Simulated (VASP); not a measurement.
Method: SCAN meta-GGA, VASP's PBE PAW potentials (set 64) (plane waves; VASP).

VASP input:

**KPOINTS**
```
K-points
0
Gamma
8 8 8
```

**POSCAR**
```
LiI
1
    0.0000000000     2.9548539548     2.9548539548
    2.9548539548     0.0000000000     2.9548539548
    2.9548539548     2.9548539548     0.0000000000
Li I
1 1
Direct
  0.0000000000   0.0000000000   0.0000000000
  0.5000000000   0.5000000000   0.5000000000
```

INCAR:
```
ALGO = Normal
PREC = Accurate
LMAXMIX = 4
NELM = 100
ENCUT = 520   ! plane-wave cut-off (eV)
SIGMA = 0.05
METAGGA = SCAN
SYSTEM = LiI
EDIFF = 1E-7
LCHARG = F
LWAVE = F
ISIF = 2   ! forces and stress, cell fixed
LASPH = T   ! aspherical one-centre terms
LREAL = F
LMIXTAU = T
ISMEAR = 0   ! Gaussian
```

POTCAR, in this order: Li_sv I (PBE.64 set). Program: vasp_std.

Unless said otherwise, spin-orbit coupling is left out, though it shifts the bands of the heavy elements here.

Q: What does the run give for the energy per atom (σ→0), band gap (on the k-mesh)?

A: 
```json
{
  "energy per atom (σ→0)": "-20.893 eV/atom",
  "band gap (on the k-mesh)": "5.07 eV"
}
```

**OSZICAR**
```
...
DAV:  24    -0.417864575107E+02   -0.80428E-05   -0.91013E-07   634   0.124E-02    0.143E-03
DAV:  25    -0.417864594289E+02   -0.19182E-05   -0.22335E-06   758   0.144E-02    0.162E-03
DAV:  26    -0.417864599133E+02   -0.48438E-06   -0.11931E-07   572   0.547E-03    0.132E-03
DAV:  27    -0.417864603080E+02   -0.39475E-06   -0.37904E-08   531   0.272E-03    0.911E-04
DAV:  28    -0.417864595169E+02    0.79113E-06   -0.42311E-08   526   0.271E-03    0.671E-04
DAV:  29    -0.417864588671E+02    0.64980E-06   -0.33011E-07   737   0.636E-03    0.723E-04
DAV:  30    -0.417864588930E+02   -0.25885E-07   -0.64978E-09   279   0.108E-03
   1 F= -.41786459E+02 E0= -.41786459E+02  d E =-.565844E-23
```

The compound is LiI in the rock salt structure. This cell is one point of a volume scan, at 0.97 of the reference volume.
